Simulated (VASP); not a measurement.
```
AsGe63
1.0
   11.56740     0.00000     0.00000
    0.00000    11.56740     0.00000
    0.00000     0.00000    11.56740
Ge As
63 1
Direct
  0.50000   0.00000   0.00000
  0.62500   0.12500   0.12500
  0.75000   0.25000   0.00000
  0.87500   0.37500   0.12500
  0.75000   0.00000   0.25000
  0.87500   0.12500   0.37500
  0.00000   0.00000   0.00000
  0.12500   0.12500   0.12500
  0.25000   0.25000   0.00000
  0.37500   0.37500   0.12500
  0.50000   0.50000   0.00000
  0.62500   0.62500   0.12500
  0.75000   0.75000   0.00000
  0.87500   0.87500   0.12500
  0.25000   0.00000   0.25000
  0.37500   0.12500   0.37500
  0.50000   0.25000   0.25000
  0.62541   0.37913   0.37851
  0.75000   0.50000   0.25000
  0.87500   0.62500   0.37500
  0.50000   0.00000   0.50000
  0.62500   0.12500   0.62500
  0.75000   0.25000   0.50000
  0.87500   0.37500   0.62500
  0.75000   0.00000   0.75000
  0.87500   0.12500   0.87500
  0.00000   0.50000   0.00000
  0.12500   0.62500   0.12500
  0.25000   0.75000   0.00000
  0.37500   0.87500   0.12500
  0.00000   0.25000   0.25000
  0.12500   0.37500   0.37500
  0.25000   0.50000   0.25000
  0.37594   0.62669   0.37536
  0.50000   0.75000   0.25000
  0.62500   0.87500   0.37500
  0.00000   0.00000   0.50000
  0.12500   0.12500   0.62500
  0.25000   0.25000   0.50000
  0.37607   0.37914   0.62646
  0.62290   0.62138   0.62654
  0.75000   0.75000   0.50000
  0.87500   0.87500   0.62500
  0.25000   0.00000   0.75000
  0.37500   0.12500   0.87500
  0.50000   0.25000   0.75000
  0.62500   0.37500   0.87500
  0.75000   0.50000   0.75000
  0.87500   0.62500   0.87500
  0.00000   0.75000   0.25000
  0.12500   0.87500   0.37500
  0.00000   0.50000   0.50000
  0.12500   0.62500   0.62500
  0.25000   0.75000   0.50000
  0.37500   0.87500   0.62500
  0.00000   0.25000   0.75000
  0.12500   0.37500   0.87500
  0.25000   0.50000   0.75000
  0.37500   0.62500   0.87500
  0.50000   0.75000   0.75000
  0.62500   0.87500   0.87500
  0.00000   0.75000   0.75000
  0.12500   0.87500   0.87500
  0.49953   0.49756   0.50341
```

Method: PBE GGA, VASP's PBE PAW potentials (set 64) (plane waves; VASP). Settings: PREC = Normal, LREAL = Auto, ISYM = 0, EDIFF = 1E-5, 400 eV cut-off, 1×1×1 Γ-centred mesh, Gaussian smearing of 0.050 eV, potentials Ge As. Starting moments (MAGMOM): 64*0.0156. The cell's moment is fixed (NUPDOWN = 1).

The supercell is sampled at Γ alone, which is coarse: total energies, pressure and levels can be off, energies of defects by several tenths of an eV. The relaxed positions, with unequal As–Ge bonds, and the energy gained can be off too. In the starting cell, As and its four neighbours are shifted slightly off their lattice sites, so the gain includes undoing that shift.

Question: The ions are relaxed. Predict the relaxed structure.

Answer: 
```
AsGe63
1.0
   11.56740     0.00000     0.00000
    0.00000    11.56740     0.00000
    0.00000     0.00000    11.56740
Ge As
63 1
Direct
  0.50072   0.99967   0.99982
  0.62476   0.12665   0.12682
  0.75107   0.24881   0.99995
  0.87362   0.37572   0.12648
  0.75109   0.99932   0.24931
  0.87363   0.12656   0.37533
  0.00076   0.99898   0.99921
  0.12423   0.12585   0.12567
  0.25075   0.24888   0.99879
  0.37403   0.37570   0.12542
  0.50084   0.49879   0.99934
  0.62440   0.62620   0.12499
  0.75109   0.74930   0.99845
  0.87417   0.87576   0.12569
  0.25071   0.99864   0.24908
  0.37399   0.12560   0.37568
  0.50033   0.24900   0.24927
  0.62641   0.37421   0.37401
  0.75116   0.50002   0.24900
  0.87478   0.62622   0.37563
  0.50090   0.99903   0.49910
  0.62428   0.12535   0.62598
  0.75128   0.24870   0.50008
  0.87488   0.37561   0.62605
  0.75096   0.99836   0.74945
  0.87415   0.12582   0.87564
  0.00071   0.49966   0.99991
  0.12509   0.62600   0.12692
  0.25054   0.74954   0.00004
  0.37434   0.87552   0.12656
  0.00052   0.24897   0.24913
  0.12375   0.37584   0.37571
  0.25066   0.49826   0.24915
  0.37192   0.62850   0.37320
  0.50169   0.74947   0.24882
  0.62426   0.87638   0.37572
  0.00068   0.99954   0.49964
  0.12495   0.12660   0.62589
  0.25051   0.24884   0.49884
  0.37148   0.37361   0.62871
  0.62697   0.62837   0.62889
  0.75101   0.74922   0.49869
  0.87336   0.87534   0.62554
  0.25064   0.99937   0.74955
  0.37410   0.12654   0.87522
  0.50144   0.24856   0.74978
  0.62423   0.37557   0.87650
  0.75129   0.49794   0.74993
  0.87349   0.62582   0.87503
  0.00152   0.74946   0.24915
  0.12458   0.87575   0.37597
  0.00082   0.49883   0.49913
  0.12344   0.62613   0.62576
  0.25051   0.74946   0.50006
  0.37406   0.87650   0.62581
  0.00158   0.24882   0.74960
  0.12442   0.37611   0.87574
  0.25009   0.50022   0.75003
  0.37394   0.62614   0.87665
  0.49975   0.74952   0.74984
  0.62386   0.87569   0.87549
  0.00017   0.74934   0.74934
  0.12406   0.87584   0.87572
  0.50039   0.49986   0.50035
``` The cell ends with 1.00 μB, on the first 30 sites 0.01 0.01 0.01 0.01 0.01 0.01 0.00 0.01 0.01 0.01 0.00 0.01 0.01 0.01 0.01 0.01 0.01 0.00 0.01 0.01 0.00 0.01 0.01 0.01 0.01 0.01 0.01 0.01 0.01 0.01 μB.

Question: How much energy does the relaxation gain?

Answer: The energy (σ→0) changes by -4.2 meV/atom, in 12 ionic steps.

The cell is a supercell with a defect, built from Ge (diamond): As_Ge.
